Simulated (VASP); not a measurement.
Output of a VASP run:

OSZICAR:
```
       N       E                     dE             d eps       ncg     rms          rms(c)
DAV:   1     0.883232592659E+02    0.88323E+02   -0.11511E+04  2520   0.134E+03
DAV:   2    -0.199305055541E+02   -0.10825E+03   -0.10649E+03  3397   0.272E+02
DAV:   3    -0.237777402438E+02   -0.38472E+01   -0.37907E+01  3374   0.450E+01
DAV:   4    -0.238104967609E+02   -0.32757E-01   -0.32754E-01  3262   0.481E+00
DAV:   5    -0.238109223084E+02   -0.42555E-03   -0.42543E-03  3493   0.500E-01    0.813E+01
DAV:   6    -0.229917185793E+02    0.81920E+00   -0.17753E+00  3269   0.786E+00    0.501E+01
DAV:   7    -0.229254920502E+02    0.66227E-01   -0.12076E+00  3255   0.700E+00    0.235E+00
DAV:   8    -0.228853145800E+02    0.40177E-01   -0.28064E-01  3192   0.362E+00    0.197E+00
DAV:   9    -0.228841340006E+02    0.11806E-02   -0.17465E-02  3353   0.817E-01    0.816E-01
DAV:  10    -0.228840449132E+02    0.89087E-04   -0.60453E-04  3236   0.173E-01    0.394E-01
DAV:  11    -0.228839341319E+02    0.11078E-03   -0.25322E-04  3479   0.100E-01    0.740E-02
DAV:  12    -0.228839311567E+02    0.29752E-05   -0.29286E-05  3409   0.357E-02    0.325E-02
DAV:  13    -0.228839305214E+02    0.63534E-06   -0.13820E-06  2519   0.818E-03
   1 F= -.11089934E+02 E0= -.11089913E+02  d E =-.110899E+02
```

File OUTCAR:
```
------------------------ aborting loop because EDIFF is reached ----------------------------------------
  FORCE on cell =-STRESS in cart. coord.  units (eV):
  Direction    XX          YY          ZZ          XY          YZ          ZX
  --------------------------------------------------------------------------------------
  Total       11.7887955     11.7887618     11.7906876     -0.0000000     -0.0000000      0.0000000
  in kB      449.8015699    449.8002838    449.8737630     -0.0000000     -0.0000000      0.0000000
  external PRESSURE =      -0.1747944 kB  Pullay stress =     450.0000000 kB
  volume of cell :       41.99
      direct lattice vectors                 reciprocal lattice vectors
     1.557544807 -2.697742884  0.000000000     0.321018052 -0.185340124  0.000000000
     1.557544807  2.697742884  0.000000000     0.321018052  0.185340124  0.000000000
     0.000000000  0.000000000  4.996753774     0.000000000  0.000000000  0.200129933
  FREE ENERGIE OF THE ION-ELECTRON SYSTEM (eV)
  ---------------------------------------------------
  free  energy   TOTEN  =       -22.8839305214 eV

  energy  without entropy=      -22.8838654920  energy(sigma->0) =      -22.88390884
  enthalpy is  TOTEN    =       -11.0899343941 eV   P V=       11.7939961273

 reached required accuracy - stopping structural energy minimisation
```
(Selected blocks of OUTCAR.)

File POSCAR:
```
HfS2
1
    1.5575448067    -2.6977428835     0.0000000000
    1.5575448067     2.6977428835    -0.0000000000
    0.0000000000     0.0000000000     4.9967537738
Hf S
1 2
Direct
  0.0000000000   0.0000000000   0.0000000000
  0.3333330000   0.6666670000   0.3121613895
  0.6666670000   0.3333330000   0.6878386105
```

### Question
Reconstruct the remaining input files.

### Answer
This is not unique; one that fits is the input of the run itself, LDA (Ceperley-Alder, Perdew-Zunger), plane waves, VASP's LDA PAW potentials (set 64).

INCAR:
```
SYSTEM = HfS2
PREC = Accurate; ENCUT = 500; LREAL = .FALSE.
LASPH = .TRUE.
EDIFF = 1E-6; NELM = 100; ALGO = Normal
LMAXMIX = 6
ISMEAR = 1; SIGMA = 0.1
IBRION = 2; NSW = 40; ISIF = 3
EDIFFG = -0.02; PSTRESS = 450
LWAVE = .FALSE.; LCHARG = .FALSE.
```

### KPOINTS
```
Regular mesh
0
G
11 11 6
```

POTCAR, in this order: Hf_pv S (LDA.64 set). Program: vasp_std.

The compound is HfS2 in the 1T layered structure. It was relaxed first under an external pressure of 45 GPa.
